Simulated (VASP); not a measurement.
Given:

```cif
data_Ba
_chemical_formula_sum 'Ba1'
_space_group_name_H-M_alt 'P 1'
_space_group_IT_number 1
_cell_length_a 4.23917
_cell_length_b 4.23917
_cell_length_c 4.23917
_cell_angle_alpha 109.471
_cell_angle_beta 109.471
_cell_angle_gamma 109.471
loop_
_space_group_symop_operation_xyz
  'x, y, z'
loop_
_atom_site_label
_atom_site_type_symbol
_atom_site_fract_x
_atom_site_fract_y
_atom_site_fract_z
_atom_site_occupancy
Ba1 Ba 0.00000 0.00000 0.00000 1
```

The numbers are results of PBEsol GGA, VASP's PBE PAW potentials (set 64) (plane waves; VASP), not measurements. Settings: 480 eV cut-off, 10×10×10 Γ-centred mesh, first-order Methfessel-Paxton smearing of 0.10 eV, potentials Ba_sv.

Each relaxation starts from this cell; other phases were not tried. Symmetry holds the one-atom cell in bcc, though real barium has left bcc for other phases well below 20 GPa.

Task: The cell is relaxed at 20 GPa. What happens?

Result: The volume per atom goes from 58.64 to 28.40 Å³ (-51.6 %), and the conventional two-atom cell (the input is the primitive one) becomes a = b = c = 3.844 Å, α = β = γ = 90.00°, space group Im-3m.

Task: The cell is relaxed at 30 GPa. What happens?

Result: The volume per atom goes from 58.64 to 25.12 Å³ (-57.2 %), and the conventional two-atom cell becomes a = b = c = 3.690 Å, α = β = γ = 90.00°, space group Im-3m.

Failed runs are left out, and for metals the shear rows, which the mesh's noise covers.

The compound is Ba in the bcc structure.
